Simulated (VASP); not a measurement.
Calculation: PBEsol GGA, VASP's PBE PAW potentials (set 64) (plane waves; VASP).

VASP ran on this input.

### INCAR
```
SYSTEM = Sn
PREC = Accurate
ENCUT = 500
EDIFF = 1E-6
NELM = 100
ALGO = Normal
LREAL = .FALSE.
LASPH = .TRUE.
ISMEAR = 1
SIGMA = 0.1
GGA = PS
LMAXMIX = 4
LWAVE = .FALSE.
LCHARG = .FALSE.
IBRION = 2
ISIF = 3
NSW = 40
EDIFFG = -0.02
```

**POSCAR**
```
Sn
1
    0.0000000000     3.2689568385     3.2689568385
    3.2689568385     0.0000000000     3.2689568385
    3.2689568385     3.2689568385     0.0000000000
Sn
2
Direct
  0.0000000000   0.0000000000   0.0000000000
  0.2500000000   0.2500000000   0.2500000000
```

### KPOINTS
```
K-points
0
G
10 10 10
0 0 0
```

POTCAR, in this order: Sn_d (PBE.64 set). Program: vasp_std.

Output

File OUTCAR:
```
 ion  position               nearest neighbor table
   1  0.000  0.000  0.000-   2 2.83   2 2.83   2 2.83   2 2.83
   2  0.250  0.250  0.250-   1 2.83   1 2.83   1 2.83   1 2.83
  LATTYP: Found a face centered cubic cell.
 ALAT       =     6.5379136770
 Subroutine PRICEL returns:
 Original cell was already a primitive cell.
 Subroutine GETGRP returns: Found 48 space group operations
The static configuration has the point symmetry T_d .
 The point group associated with its full space group is O_h .
The dynamic configuration has the point symmetry T_d .
 Subroutine INISYM returns: Found 48 space group operations
 Subroutine IBZKPT returns following result:
 Found     47 irreducible k-points:

 Following reciprocal coordinates:
            Coordinates               Weight
  0.000000  0.000000  0.000000      1.000000
  0.100000  0.000000  0.000000      8.000000
  0.200000  0.000000  0.000000      8.000000
  0.300000  0.000000  0.000000      8.000000
  0.400000  0.000000  0.000000      8.000000
  0.500000  0.000000  0.000000      4.000000
  0.100000  0.100000  0.000000      6.000000
  0.200000  0.100000  0.000000     24.000000
...
```

File OSZICAR:
```
       N       E                     dE             d eps       ncg     rms          rms(c)
DAV:   1     0.201673527409E+03    0.20167E+03   -0.14778E+04  1692   0.216E+03
DAV:   2     0.103511077714E+02   -0.19132E+03   -0.18943E+03  1696   0.431E+02
DAV:   3    -0.795273226356E+01   -0.18304E+02   -0.18204E+02  1944   0.143E+02
DAV:   4    -0.853755524577E+01   -0.58482E+00   -0.58414E+00  1858   0.280E+01
DAV:   5    -0.856195100515E+01   -0.24396E-01   -0.24395E-01  2312   0.530E+00    0.319E+00
DAV:   6    -0.849453447916E+01    0.67417E-01   -0.44675E-02  2074   0.314E+00    0.181E+00
DAV:   7    -0.846147114815E+01    0.33063E-01   -0.60078E-02  1912   0.291E+00    0.170E-01
DAV:   8    -0.846235757962E+01   -0.88643E-03   -0.66391E-03  1782   0.110E+00    0.639E-02
DAV:   9    -0.846264267145E+01   -0.28509E-03   -0.39065E-04  2134   0.143E-01    0.161E-02
DAV:  10    -0.846264681929E+01   -0.41478E-05   -0.20933E-05  2096   0.506E-02    0.556E-03
DAV:  11    -0.846264860552E+01   -0.17862E-05   -0.31112E-06  1386   0.120E-02    0.139E-03
DAV:  12    -0.846264868755E+01   -0.82031E-07   -0.15483E-07   906   0.608E-03
   1 F= -.84626487E+01 E0= -.84624784E+01  d E =-.846265E+01
```

### OUTCAR
```
------------------------ aborting loop because EDIFF is reached ----------------------------------------
  FORCE on cell =-STRESS in cart. coord.  units (eV):
  Direction    XX          YY          ZZ          XY          YZ          ZX
  --------------------------------------------------------------------------------------
  Total       -0.0085326     -0.0085326     -0.0085326      0.0000000      0.0000000     -0.0000000
  in kB       -0.1956756     -0.1956756     -0.1956756      0.0000000      0.0000000     -0.0000000
  external PRESSURE =      -0.1956756 kB  Pullay stress =       0.0000000 kB
  volume of cell :       69.86
      direct lattice vectors                 reciprocal lattice vectors
     0.000000000  3.268956838  3.268956838    -0.152953993  0.152953993  0.152953993
     3.268956838  0.000000000  3.268956838     0.152953993 -0.152953993  0.152953993
     3.268956838  3.268956838  0.000000000     0.152953993  0.152953993 -0.152953993
 POSITION                                       TOTAL-FORCE (eV/Angst)
 -----------------------------------------------------------------------------------
      0.00000      0.00000      0.00000         0.000000      0.000000      0.000000
      1.63448      1.63448      1.63448        -0.000000     -0.000000     -0.000000
 -----------------------------------------------------------------------------------
    total drift:                                0.000000      0.000000      0.000000
  FREE ENERGIE OF THE ION-ELECTRON SYSTEM (eV)
  ---------------------------------------------------
  free  energy   TOTEN  =        -8.4626486875 eV

  energy  without entropy=       -8.4621378316  energy(sigma->0) =       -8.46247840

 reached required accuracy - stopping structural energy minimisation
```
(Selected blocks of OUTCAR.)

### OUTCAR
```
 val. band max:        5.1535052692   @ k =   0.1000   0.0000   0.0000

 cond. band min:       5.2145468014   @ k =   0.4000   0.0000   0.0000


 Fermi energy:         5.1943827794

 k-point     1 :       0.0000    0.0000    0.0000
  band No.  band energies     occupation
      1     -16.3004      2.00000
      2     -16.3004      2.00000
      3     -16.3004      2.00000
      4     -16.2430      2.00000
      5     -16.2430      2.00000
      6     -15.9493      2.00000
      7     -15.9493      2.00000
      8     -15.9493      2.00000
      9     -15.9423      2.00000
     10     -15.9423      2.00000
     11      -5.2275      2.00000
     12       4.4098      2.00000
     13       5.3426     -0.05690
     14       5.3426     -0.05690
     15       5.3426     -0.05690
     16       7.4031      0.00000
     17       7.4031      0.00000
     18       7.4031      0.00000

 k-point     2 :       0.1000    0.0000    0.0000
  band No.  band energies     occupation
      1     -16.3076      2.00000
      2     -16.3076      2.00000
      3     -16.2981      2.00000
      4     -16.2331      2.00000
      5     -16.2331      2.00000
      6     -15.9661      2.00000
      7     -15.9661      2.00000
      8     -15.9522      2.00000
      9     -15.9271      2.00000
     10     -15.9271      2.00000
     11      -5.1327      2.00000
     12       3.3790      2.00000
     13       5.1535      1.63194
     14       5.1535      1.63194
     15       5.7406     -0.00000
     16       7.6469      0.00000
     17       7.6469      0.00000
     18       7.7988      0.00000

 k-point     3 :       0.2000    0.0000    0.0000
  band No.  band energies     occupation
      1     -16.3195      2.00000
      2     -16.3195      2.00000
      3     -16.2918      2.00000
      4     -16.2144      2.00000
      5     -16.2144      2.00000
      6     -15.9844      2.00000
      7     -15.9844      2.00000
      8     -15.9600      2.00000
      9     -15.9128      2.00000
...
```

Unless said otherwise, spin-orbit coupling is left out, though it shifts the bands of the heavy elements here.

The compound is Sn in the diamond structure, grey tin, stable below 13 °C. It was relaxed first. It has no gap in this run: bands 13 to 15 meet at Γ, at 5.3426 eV. The lines "val. band max" and "cond. band min" only give the highest filled and lowest empty levels on the k-mesh, so their difference isn't a band gap.
